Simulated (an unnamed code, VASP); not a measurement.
## Sc4Zn in VASP and in the unnamed code

```xyz
5
Lattice="-2.8270 2.8270 2.8270 2.8270 -2.8270 2.8270 2.8270 2.8270 -2.8270" Properties=species:S:1:pos:R:3 pbc="T T T"
Sc    1.4135    1.4135   -1.4135
Sc    1.4135   -1.4135    1.4135
Sc   -1.4135    1.4135    1.4135
Sc    1.4135    1.4135    1.4135
Zn    0.0000    0.0000    0.0000
```

Change from the starting cell: species swapped into the CrGa4 type (Im-3m, No. 229).

Alike in both runs: task relaxation of cell and atoms; functional PBE; k mesh 4 × 4 × 4; occupations gaussian, width 0.1 eV; no spin polarisation.

|  | VASP | unnamed code |
| --- | --- | --- |
| version | VASP 6.6.1 | unnamed code |
| potentials or method | VASP PAW PBE potentials, release 64 (Sc_sv, Zn) | scalar-relativistic, plane waves, PAW |
| plane-wave cutoff (eV) | 600 | 420 |
| valence electrons in the cell | 56 | 56 |

```csv
,VASP,unnamed code,unnamed code less VASP
"gap on the k mesh at the Fermi level, each at its own relaxed structure (eV)",none,none,-
relaxed volume (Å³/atom),25.59,25.50,-0.087
relaxed cell length with the largest relative difference (Å),5.498,5.492,-0.0063
energy change over the relaxation (meV/atom),-567,-558,+8.4
```

A gap of «none» marks a metal or a gap that the smearing closes.

Caveats: the k mesh is coarse (spacing up to 0.39 Å⁻¹), so the values aren't converged; the volume moved by over 15 % (VASP).

Cost of the runs:

|  | VASP | unnamed code |
| --- | --- | --- |
| wall time | not given | 16 s |
| run on | 1 core | 1 thread |
| processor | Intel Xeon Platinum 8488C (Sapphire Rapids) | Intel Xeon Platinum 8488C (Sapphire Rapids) |
| launch command | `mpirun -np 1 vasp_std > vasp.out` | `dft run input.yaml --threads 1 --pin off --max-ram 2048MiB --backend cpu --events-out ev --progress --plain --runs-dir out` |

Each time is that of a single run on a host shared with other jobs, which can slow it. The unnamed code's time covers its whole relaxation, of 8 steps. The unnamed code was a development build. These times show the scale of the cost.
